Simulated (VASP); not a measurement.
VASP runs on MgS (rock salt) share one base input (PBE GGA, plane waves, VASP's PBE PAW potentials (set 64)) and change the settings named in each case.

File POSCAR:
```
MgS
1.0
  0.0000000000   2.5734610000   2.6758360000
  2.5287920000   0.0000000000   2.6758360000
  2.5287920000   2.5734610000   0.0000000000
Mg S
1 1
Cart
  0.0000000000   0.0000000000   0.0000000000
  2.5896954265   2.5734610000   2.6758360000
```

### KPOINTS
```
Automatic mesh
0
Gamma
8 8 8
0 0 0
```

INCAR:
```
LWAVE=F
ISIF=2   ! forces and stress, cell fixed
SYSTEM=MgS
LASPH=T   ! aspherical one-centre terms
ALGO=Normal
GGA=PE   ! PBE
ISMEAR=0
ENCUT=400   ! plane-wave cut-off (eV)
PREC=Accurate
EDIFF=1E-6   ! SCF stop (eV)
LREAL=F   ! projection in real space or not
SIGMA=0.05
LCHARG=F
NELM=100   ! most electronic steps
```

POTCAR, in this order: Mg S (PBE.64 set). Program: vasp_std.

```csv
change,E(σ→0) (eV/atom),pressure (GPa),largest force (eV/Å),irreducible k-points
base run,-4.2348,2.36,0.290,95
"KGAMMA = .TRUE., KSPACING = 0.8, KPOINTS file removed",-4.1178,3.97,0.277,8
"KGAMMA = .TRUE., KSPACING = 0.5, KPOINTS file removed",-4.2292,2.45,0.289,27
"KGAMMA = .TRUE., KSPACING = 0.4, KPOINTS file removed",-4.2335,2.38,0.289,46
"KGAMMA = .TRUE., KSPACING = 0.6, KPOINTS file removed",-4.2106,2.74,0.286,18
"KGAMMA = .FALSE., KSPACING = 0.16, KPOINTS file removed",(withheld),(withheld),0.290,1372
```

Problem. Some entries are withheld; supply them.

Solution. 
- KGAMMA = .FALSE., KSPACING = 0.16, KPOINTS file removed, E(σ→0) (eV/atom): -4.2349
- KGAMMA = .FALSE., KSPACING = 0.16, KPOINTS file removed, pressure (GPa): 2.35

Left out are runs that ran out of time, are held back, or changed the cell or the kind of run, fixed moments of cells without a moment, rows past the twelfth, gaps on odd meshes, pressures of charged cells and columns that move by less than the noise.

The compound is MgS in the rock salt structure. The cell was not relaxed at this level, it is distorted from the ideal structure.
